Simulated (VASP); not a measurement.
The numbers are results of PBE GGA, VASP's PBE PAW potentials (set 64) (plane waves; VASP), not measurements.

A VASP calculation is set up with these files.

KPOINTS:
```
Automatic
0
G
  11 11 11
```

POSCAR:
```
Nb
1
   -1.6836970000     1.6836970000     1.6836970000
    1.6836970000    -1.6836970000     1.6836970000
    1.6836970000     1.6836970000    -1.6836970000
Nb
1
Direct
  0.0000000000   0.0000000000   0.0000000000
```

**INCAR**
```
SYSTEM = Nb
PREC = Accurate
ENCUT = 300
EDIFF = 1E-6
NELM = 100
ALGO = Normal
LREAL = .FALSE.
LASPH = .TRUE.
ISMEAR = -1
SIGMA = 0.1
GGA = PE
LMAXMIX = 4
LWAVE = .FALSE.
LCHARG = .FALSE.
ISIF = 2
```

POTCAR, in this order: Nb_sv (PBE.64 set). Program: vasp_std.

At this cut-off the stress carries a Pulay error, which pulls relaxed volumes low.

Task: What does the run give for the energy per atom (σ→0), pressure, band gap (on the k-mesh)?

Result: 
```json
{
  "energy per atom (σ→0)": "-981.7 kJ/mol-atom",
  "band gap (on the k-mesh)": "none (metal, semimetal or under 0.01 eV)",
  "pressure": "-8.82 GPa"
}
```

OSZICAR:
```
...
DAV:   6    -0.102574640974E+02    0.43508E+00   -0.83144E-01  1716   0.111E+01    0.242E+00
DAV:   7    -0.101998890807E+02    0.57575E-01   -0.24034E-01  1734   0.573E+00    0.911E-01
DAV:   8    -0.102015037339E+02   -0.16147E-02   -0.71886E-03  1266   0.127E+00    0.620E-02
DAV:   9    -0.102014917005E+02    0.12033E-04   -0.43339E-04  1778   0.248E-01    0.219E-02
DAV:  10    -0.102014886908E+02    0.30097E-05   -0.11375E-05  1296   0.481E-02    0.721E-03
DAV:  11    -0.102014872233E+02    0.14675E-05   -0.61517E-07   764   0.579E-03    0.222E-03
DAV:  12    -0.102014874950E+02   -0.27176E-06   -0.10995E-07   654   0.381E-03
   1 F= -.10201487E+02 E0= -.10174169E+02  d E =-.546370E-01
```

The structure comes from a computed database's Nb entry; how it stands against other phases isn't given here. The bcc cell was scaled from that entry and not relaxed: it is stretched beyond equilibrium, which is the main reason for the negative pressure.
